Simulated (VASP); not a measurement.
# B₂SiH₃OF: constrained RPA: how the levels kept from screening move one pair's Coulomb integrals

B₂SiH₃OF, molecule in box, 8 atoms in the cell. PBE, constrained RPA for the effective Coulomb interaction; PAW potentials F_GW, B_GW, O_GW, Si_GW, H_GW (PBE set).

Room added around the molecule (Å): 8; Target states: HOMO and LUMO; Empty bands asked for: 461; Cutoff of the response function (eV): 80.

## Input

INCAR.step1:
```
SYSTEM = SiB2H3OF
ENCUT = 490 ; PREC = Accurate
ISMEAR = -1 ; SIGMA = 0.02
LASPH = .TRUE. ; EDIFF = 1E-7
GGA = PE ; ALGO = Normal
NELM = 150 ; LWAVE = .TRUE.
LCHARG = .FALSE.
```

INCAR.step2, as INCAR.step1 but for:
```
- NELM = 150
+ NELM = 40
+ NELMIN = 12
+ NBANDS = 474
+ LOPTICS = .TRUE.
```

INCAR.step3:
```
SYSTEM = SiB2H3OF
ENCUT = 490 ; PREC = Accurate
ISMEAR = -1 ; SIGMA = 0.02
LASPH = .TRUE. ; GGA = PE
ALGO = CRPA ; NBANDS = 476
ENCUTGW = 80 ; PRECFOCK = Fast
LOCALIZED_BASIS = BLOCH ; LWAVE = .FALSE.
LCHARG = .FALSE. ; NTARGET_STATES = 13 14
```

INCAR.step4, as INCAR.step3 but for:
```
+ NCRPA_BANDS = 13 14
```

INCAR.step5 to INCAR.step6 change the same tag again: NCRPA_BANDS = 12 13 14 15, 11 12 13 14 15 16.

KPOINTS:
```
k-points
0
Gamma
  1 1 1
```

POSCAR:
```
SiB2H3OF
1.0
   11.3300000000      0.0000000000      0.0000000000
    0.0000000000     11.3300000000      0.0000000000
    0.0000000000      0.0000000000     11.9500000000
F B O Si H
1 2 1 1 3
Direct
    0.4490556000      0.4152339000      0.6652803300
    0.4848367200      0.4633274600      0.5719163200
    0.5799647000      0.5743689400      0.5257740600
    0.5619417500      0.5634068900      0.4132719700
    0.4609708800      0.4504589600      0.4031046000
    0.6469285100      0.6468667300      0.5616150700
    0.3530714900      0.4940688400      0.3452552300
    0.5118887900      0.3531332700      0.3347196700
```

Commands (each step's output is kept before the next begins):
```
cat potpaw_PBE.64/F_GW/POTCAR potpaw_PBE.64/B_GW/POTCAR potpaw_PBE.64/O_GW/POTCAR potpaw_PBE.64/Si_GW/POTCAR potpaw_PBE.64/H_GW/POTCAR > POTCAR
cp INCAR.step1 INCAR
mpirun -np 4 vasp_std > vasp.out
cp INCAR.step2 INCAR
mpirun -np 4 vasp_std > vasp.out
cp INCAR.step3 INCAR
mpirun -np 4 vasp_std > vasp.out
rm WFULL*.tmp
cp INCAR.step4 INCAR
mpirun -np 4 vasp_std > vasp.out
rm WFULL*.tmp
cp INCAR.step5 INCAR
mpirun -np 4 vasp_std > vasp.out
rm WFULL*.tmp
cp INCAR.step6 INCAR
mpirun -np 4 vasp_std > vasp.out
```

## Result

- Smallest screened Coulomb mean in the table (eV): 6.79
- Largest (eV): 6.89

The same integrals with different levels kept from screening:

| Transitions left out of the screening | Number of target states | Screened Coulomb mean (eV) | Screened exchange between states (eV) | Bare exchange between states (eV) |
|---|---|---|---|---|
| nothing | 2 | 6.79 | 0.19 | 0.36 |
| HOMO and LUMO (bands 13 to 14) | 2 | 6.79 | 0.27 | 0.36 |
| HOMO-1 to LUMO+1 (bands 12 to 15) | 2 | 6.86 | 0.27 | 0.36 |
| HOMO-2 to LUMO+2 (bands 11 to 16) | 2 | 6.89 | 0.27 | 0.36 |

Target levels:

| Band | Energy (eV) | Occupation |
|---|---|---|
| 13 | -5.51 | 1.00 |
| 14 | -3.38 | 0.00 |

VASP 6.6.1 took 410 s on 4 cores (Intel Xeon Platinum 8259CL @ 2.50GHz (Skylake/Cascade Lake)), a shared host.
